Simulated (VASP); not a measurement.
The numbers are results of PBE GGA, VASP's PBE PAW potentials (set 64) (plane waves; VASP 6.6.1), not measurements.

Input for VASP

**POSCAR**
```
K2S
1
    0.0000000000     3.6030120000     3.6030120000
    3.6030120000     0.0000000000     3.6030120000
    3.6030120000     3.6030120000     0.0000000000
K S
2 1
Direct
  0.7500000000   0.7500000000   0.7500000000
  0.2500000000   0.2500000000   0.2500000000
  0.0000000000   0.0000000000   0.0000000000
```

File KPOINTS:
```
Automatic mesh
0
Gamma
4 4 4
0 0 0
```

### INCAR
```
ISIF=2
GGA=PE   # PBE
LASPH=T   # aspherical one-centre terms
ISMEAR=-1   # Fermi-Dirac
NELM=100   # most electronic steps
SYSTEM=K2S
LCHARG=F
PREC=Accurate
LWAVE=F
EDIFF=1E-6   # SCF stop (eV)
ENCUT=300   # plane-wave cut-off (eV)
ALGO=Normal   # blocked Davidson
SIGMA=0.01   # width (eV)
LREAL=F   # projection in real space or not
```

POTCAR, in this order: K_sv S (PBE.64 set). Program: vasp_std.

At this cut-off the stress carries a Pulay error, which pulls relaxed volumes low.

Estimate the energy per atom (σ→0), pressure.

| Property | Result |
|---|---|
| energy per atom (σ→0) | -300.5 kJ/mol of atoms |
| pressure | 2.23 GPa |

**OSZICAR**
```
...
DAV:   8    -0.934175239964E+01   -0.17074E-01   -0.21380E-01   304   0.218E+00    0.442E-01
DAV:   9    -0.933816820243E+01    0.35842E-02   -0.65195E-02   336   0.929E-01    0.342E-01
DAV:  10    -0.934267702395E+01   -0.45088E-02   -0.72882E-03   272   0.404E-01    0.140E-01
DAV:  11    -0.934311565414E+01   -0.43863E-03   -0.20912E-03   312   0.184E-01    0.306E-02
DAV:  12    -0.934327016755E+01   -0.15451E-03   -0.62979E-04   272   0.929E-02    0.445E-02
DAV:  13    -0.934325566575E+01    0.14502E-04   -0.12100E-04   376   0.376E-02    0.186E-02
DAV:  14    -0.934325656305E+01   -0.89730E-06   -0.16644E-06   224   0.812E-03
   1 F= -.93432566E+01 E0= -.93432566E+01  d E =-.129156E-13
```

The structure comes from a computed database's K2S entry; how it stands against other phases isn't given here. The cell was not relaxed at this level: the entry's lattice was scaled by 0.98, which makes the volume 5.9 % smaller than the entry's.
